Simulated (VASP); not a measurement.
# ZnCoSi2Ag4O8 (a cell with a defect) in VASP: single point with PBE

Aim: the single point of ZnCoSi2Ag4O8 (a cell with a defect) with PBE.

Everything below comes from runs of VASP 6.6.1. Logs are shortened: lines on timing, memory, paths and dates and some standing lists are left out, and cuts for length are marked.

**1. The structure**

The cell holds a defect, 16 atoms: a = 6.742 Å, b = 5.321 Å, c = 5.267 Å, α = 89.87°, β = 89.67°, γ = 90.45°.

The cell was built by a generator and needn't be a form met in nature.

**2. Single point, PBE**

Contents of INCAR:

```
SYSTEM = ZnCoSi2Ag4O8
ALGO = Fast ; EDIFF = 1E-6
ENCUT = 520 ; GGA = PE
ISIF = 2 ; ISMEAR = -1
LASPH = .TRUE. ; LCHARG = .FALSE.
LREAL = Auto ; LWAVE = .FALSE.
NBANDS = 74 ; NELECT = 122.0
NELM = 100 ; PREC = Accurate
SIGMA = 0.04
```

Contents of KPOINTS:

```
Automatic mesh
0
Gamma
  3 4 4
  0 0.5 0
```

Contents of POSCAR:

```
ZnCoSi2Ag4O8
1.0
    6.7423170000     -0.0264350000     -0.0060240000
   -0.0208380000      5.3210940000      0.0063140000
    0.0353760000      0.0060680000      5.2669830000
Co Zn Si O Ag
1 1 2 8 4
Direct
    0.9962050000      0.1883230000      0.9938060000
    0.4947790000      0.8124170000      0.4871400000
    0.2419780000      0.6849870000      0.0076790000
    0.7503400000      0.2977370000      0.5163100000
    0.7095590000      0.5868520000      0.4151370000
    0.2085760000      0.4222090000      0.9426790000
    0.3103150000      0.7136600000      0.3203950000
    0.7988160000      0.2896430000      0.8067490000
    0.9437160000      0.2074070000      0.3202880000
    0.4415870000      0.7779080000      0.8667030000
    0.5808490000      0.1539030000      0.4446130000
    0.0554290000      0.8429770000      0.9254030000
    0.4951070000      0.2106810000      0.9722780000
    0.9831220000      0.8009000000      0.4942520000
    0.7389740000      0.7046380000      0.0020080000
    0.2446900000      0.2837490000      0.5251970000
```

Potentials or basis: VASP PAW PBE potentials, release 64 (Co, Zn, Si, O, Ag).

The run is started by

```
> cat potpaw_PBE.64/Co/POTCAR potpaw_PBE.64/Zn/POTCAR potpaw_PBE.64/Si/POTCAR potpaw_PBE.64/O/POTCAR potpaw_PBE.64/Ag/POTCAR > POTCAR
> mpirun -np 1 vasp_std > vasp.out
```

OUTCAR:

```text
SYSTEM = ZnCoSi2Ag4O8
   EDIFF = 1E-6
   ENCUT = 520
   GGA = PE
   ISIF = 2
   ISMEAR = -1
   LASPH = .TRUE.
   LREAL = Auto
   NELECT = 122.0
   NELM = 100
   PREC = Accurate

 ion  position               nearest neighbor table
   1  0.996  0.188  0.994-   8 1.75   9 1.76   6 1.91  12 1.92  16 3.01   4 3.08  15 3.09   3 3.11
                            15 3.26  16 3.31  14 3.34  14 3.35
   2  0.495  0.812  0.487-   7 1.61  11 1.92   5 1.92  10 2.04  16 3.04  15 3.09   4 3.10  15 3.23
                            16 3.27  14 3.29  13 3.32
   3  0.242  0.685  0.008-   6 1.46  12 1.58  10 1.61   7 1.72  13 3.06   1 3.11  14 3.16  13 3.27
                            14 3.29  16 3.32  15 3.35
   4  0.750  0.298  0.516-  11 1.42   8 1.57   5 1.65   9 1.73  13 2.98   1 3.08  14 3.09  14 3.09
                             2 3.10  16 3.34  15 3.36
   5  0.710  0.587  0.415-   4 1.65   2 1.92  14 2.20  15 2.27
   6  0.209  0.422  0.943-   3 1.46   1 1.91  13 2.25  16 2.33
   7  0.310  0.714  0.320-   2 1.61   3 1.72  14 2.43  16 2.56
   8  0.799  0.290  0.807-   4 1.57   1 1.75  13 2.26  15 2.47
   9  0.944  0.207  0.320-   4 1.73   1 1.76  16 2.34  14 2.36
  10  0.442  0.778  0.867-   3 1.61   2 2.04  15 2.17  13 2.40
  11  0.581  0.154  0.445-   4 1.42   2 1.92  16 2.41  13 2.58
  12  0.055  0.843  0.925-   3 1.58   1 1.92  15 2.28  14 2.34
  13  0.495  0.211  0.972-   6 2.25   8 2.26  10 2.40  11 2.58  16 2.93   4 2.98   3 3.06  15 3.09
                            15 3.17   3 3.27   2 3.32  16 3.38
  14  0.983  0.801  0.494-   5 2.20  12 2.34   9 2.36   7 2.43   4 3.09   4 3.09  16 3.11  15 3.12
                             3 3.16  15 3.17  16 3.28   3 3.29   2 3.29   1 3.34   1 3.35
  15  0.739  0.705  0.002-  10 2.17   5 2.27  12 2.28   8 2.47   2 3.09   1 3.09  13 3.09  14 3.12
                            13 3.17  14 3.17   2 3.23   1 3.26   3 3.35   4 3.36
  16  0.245  0.284  0.525-   6 2.33   9 2.34  11 2.41   7 2.56  13 2.93   1 3.01   2 3.04  14 3.11
                             2 3.27  14 3.28   1 3.31   3 3.32   4 3.34  13 3.38

  LATTYP: Found a triclinic cell.
 ALAT       =     5.3211385479
 B/A-ratio  =     1.4054239778
 C/A-ratio  =     1.8933109764
 COS(alpha) =     0.0011187908
 COS(beta)  =     0.5241387292
 COS(gamma) =     0.7099004934

  Lattice vectors:

 A1 = (   0.0208380000,  -5.3210940000,  -0.0063140000)
 A2 = (   0.0562140000,  -5.3150260000,   5.2606690000)
 A3 = (  -6.7568550000,  -5.3007270000,  -5.2672730000)

Analysis of symmetry for initial positions (statically):
=====================================================================
 Subroutine PRICEL returns:
 Original cell was already a primitive cell.

 Routine SETGRP: Setting up the symmetry group for a
 triclinic supercell.

 Subroutine GETGRP returns: Found  1 space group operations
 (whereof  1 operations were pure point group operations)
 out of a pool of  2 trial point group operations.

The static configuration has the point symmetry C_1 .

Analysis of symmetry for dynamics (positions and initial velocities):
=====================================================================
 Subroutine PRICEL returns:
 Original cell was already a primitive cell.

 Routine SETGRP: Setting up the symmetry group for a
 triclinic supercell.

 Subroutine GETGRP returns: Found  1 space group operations
 (whereof  1 operations were pure point group operations)
 out of a pool of  2 trial point group operations.

The dynamic configuration has the point symmetry C_1 .

 Subroutine INISYM returns: Found  1 space group operations
 (whereof  1 operations are pure point group operations),
 and found     1 'primitive' translations

----------------------------------------------------------------------------------------

                                     Primitive cell

  volume of cell :     188.9589

  direct lattice vectors                    reciprocal lattice vectors
     6.742317000 -0.026435000 -0.006024000     0.148318357  0.000582014 -0.000996859
    -0.020838000  5.321094000  0.006314000     0.000736648  0.187934426 -0.000221464
     0.035376000  0.006068000  5.266983000     0.000168753 -0.000224628  0.189861139

  length of vectors
     6.742371514  5.321138548  5.267105296     0.148322849  0.187936001  0.189861347

  position of ions in fractional coordinates (direct lattice)
     0.996205000  0.188323000  0.993806000
     0.494779000  0.812417000  0.487140000
     0.241978000  0.684987000  0.007679000
     0.750340000  0.297737000  0.516310000
     0.709559000  0.586852000  0.415137000
     0.208576000  0.422209000  0.942679000
[... 8 lines left out ...]
     0.738974000  0.704638000  0.002008000
     0.244690000  0.283749000  0.525197000

  ion indices of the primitive-cell ions
   primitive index   ion index
                 1           1
                 2           2
                 3           3
                 4           4
                 5           5
                 6           6
[... 8 lines left out ...]
                15          15
                16          16

----------------------------------------------------------------------------------------

 KPOINTS: Automatic mesh

Automatic generation of k-mesh.
 Grid dimensions read from file:
 generate k-points for:    3    4    4

 Generating k-lattice:

  Cartesian coordinates                     Fractional coordinates (reciprocal lattice)
     0.049439452  0.000194005 -0.000332286     0.333333333 -0.000000000  0.000000000
     0.000184162  0.046983607 -0.000055366    -0.000000000  0.250000000  0.000000000
     0.000042188 -0.000056157  0.047465285     0.000000000 -0.000000000  0.250000000

  Length of vectors
     0.049440950  0.046984000  0.047465337

  Shift w.r.t. Gamma in fractional coordinates (k-lattice)
     0.000000000  0.500000000  0.000000000

 Subroutine IBZKPT returns following result:
 ===========================================

 Found     24 irreducible k-points:

 Following reciprocal coordinates:
            Coordinates               Weight
 -0.000000  0.125000  0.000000      2.000000
  0.333333  0.125000 -0.000000      2.000000
 -0.333333  0.125000 -0.000000      2.000000
 -0.000000  0.375000  0.000000      2.000000
  0.333333  0.375000 -0.000000      2.000000
 -0.333333  0.375000  0.000000      2.000000
[... 16 lines left out ...]
  0.333333  0.375000  0.500000      2.000000
 -0.333333  0.375000  0.500000      2.000000
   k-points           NKPTS =     24   k-points in BZ     NKDIM =     24   number of bands    NBANDS=     74
   number of dos      NEDOS =    301   number of ions     NIONS =     16
   total plane-waves  NPLWV =  80000
   dimension x,y,z NGX =    50 NGY =   40 NGZ =   40
   dimension x,y,z NGXF=   100 NGYF=   80 NGZF=   80
   ions per type =               1   1   2   8   4
   NGX,Y,Z   is equivalent  to a cutoff of  12.33, 12.50, 12.63 a.u.
   NGXF,Y,Z  is equivalent  to a cutoff of  24.66, 24.99, 25.25 a.u.
 SYSTEM =  ZnCoSi2Ag4O8
   PREC   = accura    normal or accurate (medium, high low for compatibility)
   ISTART =      0    job   : 0-new  1-cont  2-samecut
   ICHARG =      2    charge: 1-file 2-atom 10-const
   ISPIN  =      1    spin polarized calculation?
   LNONCOLLINEAR =      F non collinear calculations
   LSORBIT =      F    spin-orbit coupling
   LASPH  =      T    aspherical Exc in radial PAW
   ENCUT  =  520.0 eV  38.22 Ry    6.18 a.u.  12.54  9.89  9.79*2*pi/ulx,y,z
   NELM   =    100;   NELMIN=  2; NELMDL= -5     # of ELM steps
   EDIFF  = 0.1E-05   stopping-criterion for ELM
   LREAL  =      T    real-space projection
   EDIFFG = 0.1E-04   stopping-criterion for IOM
   NSW    =      0    number of steps for IOM
   IBRION =     -1    ionic relax: 0-MD 1-quasi-New 2-CG
   NFREE  =      0    steps in history (QN), initial steepest desc. (CG)
   ISIF   =      2    stress and relaxation
   ISYM   =      2    0-nonsym 1-usesym 2-fastsym
   POTIM  = 0.5000    time-step for ionic-motion
   TEBEG  =    0.0;   TEEND  =   0.0 temperature during run
   PSTRESS=    0.0 pullay stress
   NELECT =     122.0000    total number of electrons
   NUPDOWN=      -1.0000    fix difference up-down
   EMIN   =  10.00;   EMAX   =-10.00  energy-range for DOS
   EFERMI =   0.00;   METHOD = LEGACY
   ISMEAR =    -1;   SIGMA  =   0.04  broadening in eV -4-tet -1-fermi 0-gaus
   EFERMI_NEDOS =   21; number of points for ismear=-14 and -15
   IALGO  =     68    algorithm
   IMIX   =      4    mixing-type and parameters
     AMIX     =   0.40;   BMIX     =  1.00
     AMIX_MAG =   1.60;   BMIX_MAG =  1.00
  volume/ion in A,a.u.               =      11.81        79.70
  Fermi-wavevector in a.u.,A,eV,Ry     =   1.414943  2.673855 27.239736  2.002064
  Thomas-Fermi vector in A             =   2.536433
   LORBIT       =      0    0 simple, 1 ext, 2 COOP (PROOUT), +10 PAW based schemes
   GGA     = PE    functional components
   LHFCALC =     F    Hartree Fock is set to
   AEXX    =    0.0000 exact exchange contribution
   IVDW    =     0    specifies the selected vdW correction
   LEPSILON=     F    determine dielectric tensor
   LRPA    =     F    only Hartree local field effects (RPA)
 non-spin polarized calculation
 RMM-DIIS sequential band-by-band and
  energy-cutoff  :      520.00
  volume of cell :      188.96
 maximum number of plane-waves:      5109
 NGX is ok and might be reduce to    50
   NGX = 25   NGY = 19   NGZ = 19

 number of electron     122.0000002 magnetization

 Free energy of the ion-electron system (eV)
  ---------------------------------------------------
  ext. energy  EPLUGINS =         0.00000000
  ---------------------------------------------------
  free energy    TOTEN  =       -77.05796933 eV

  energy without entropy =      -76.96026687  energy(sigma->0) =      -77.00911810

 E-fermi :   7.2911     XC(G=0): -11.4210

 val. band max:        7.2836522747   @ k =  -0.3333   0.3750   0.5000
 cond. band min:       7.2922115525   @ k =  -0.0000   0.3750   0.5000
 fundamental gap:      0.0085592777
 Fermi energy:         7.2911393511

 k-point     1 :      -0.0000    0.1250    0.0000
  band No.  band energies     occupation
      1     -15.2459      2.00000
      2     -14.9653      2.00000
      3     -13.8812      2.00000
      4     -13.5577      2.00000
      5     -13.3524      2.00000
      6     -13.1938      2.00000
[... 65 lines left out ...]
     72      13.1637      0.00000
     73      13.3320      0.00000
[... 1746 lines left out ...]
     72      13.6017      0.00000
     73      14.0161      0.00000
 [bands above 73 left out]

------------------------ aborting loop because EDIFF is reached ----------------------------------------

  FORCE on cell =-STRESS in cart. coord.  units (eV):
  Direction    XX          YY          ZZ          XY          YZ          ZX
  --------------------------------------------------------------------------------------
  -------------------------------------------------------------------------------------
  Total       52.6849977     48.4421656     37.5263564     11.0304199      5.6432425     11.5180957
  in kB      446.7146549    410.7397974    318.1849501     93.5266285     47.8488991     97.6616186
  external PRESSURE =     391.8798008 kB  Pullay stress =       0.0000000 kB

 VOLUME and BASIS-vectors are now :
 -----------------------------------------------------------------------------
  energy-cutoff  :      520.00
  volume of cell :      188.96
      direct lattice vectors                 reciprocal lattice vectors
     6.742317000 -0.026435000 -0.006024000     0.148318357  0.000582014 -0.000996859
    -0.020838000  5.321094000  0.006314000     0.000736648  0.187934426 -0.000221464
     0.035376000  0.006068000  5.266983000     0.000168753 -0.000224628  0.189861139

 POSITION                                       TOTAL-FORCE (eV/Angst)
 -----------------------------------------------------------------------------------
      6.74796      0.98178      5.22955         1.724226     -0.745912     -1.094001
      3.33626      4.31282      2.56791         5.157269      2.162294      4.587803
      1.61749      3.63853      0.04331         2.733001      6.584169      4.034334
      5.07109      1.56758      2.71676         8.872881      5.910361     -1.192966
      4.78653      3.10646      2.18595         0.445241     -0.320643      0.619835
      1.43084      2.24682      4.96648        -1.213352     -7.707888     -1.376819
[... 8 lines left out ...]
      4.96778      3.72992      0.01057         0.533168      0.187072     -0.108000
      1.66244      1.50657      2.76652        -0.247708     -0.132440     -0.338949
 -----------------------------------------------------------------------------------
    total drift:                               -0.004760     -0.005285      0.012242

  FREE ENERGIE OF THE ION-ELECTRON SYSTEM (eV)
  ---------------------------------------------------
  free  energy   TOTEN  =       -77.0579693295 eV

  energy  without entropy=      -76.9602668694  energy(sigma->0) =      -77.00911810
```

Wall time 13 min (1 thread of Intel Xeon Platinum 8259CL at 2.50GHz (Skylake/Cascade Lake), shared host); peak memory 0.41 GiB.

What came out:

```
Free energy            : -77.0580 eV
Largest force          : 11.124 eV/Å
Band gap on the k mesh : none (metal or under the smearing width)
```

Forces on the atoms (eV/Å):
```
Co   1.724 -0.746 -1.094
Zn   5.157  2.162  4.588
Si   2.733  6.584  4.034
Si   8.873  5.910 -1.193
O    0.445 -0.321  0.620
O   -1.213 -7.708 -1.377
O   -7.431 -2.653 -5.495
O   -1.115  0.809  0.273
O   -0.668  0.414  3.569
O    0.703  1.085 -1.337
O   -8.896 -5.978 -2.977
O   -1.120  0.582  0.028
Ag  -0.131 -0.311  0.688
Ag   0.654  0.115  0.120
Ag   0.533  0.187 -0.108
Ag  -0.248 -0.132 -0.339
```

Caveat: the cell carries a net charge on a neutralising background, which shifts energy and pressure; the cell is charged against a uniform background, so pressure and absolute levels hang on convention; the pressure on the cell as given is tens of GPa; the run has no spin polarisation; semilocal functionals often make such compounds metallic where correlation or magnetic order opens a gap, which also shifts bond lengths. Spin polarisation is off, so any magnetic state and its effect on volume and gap are missing.
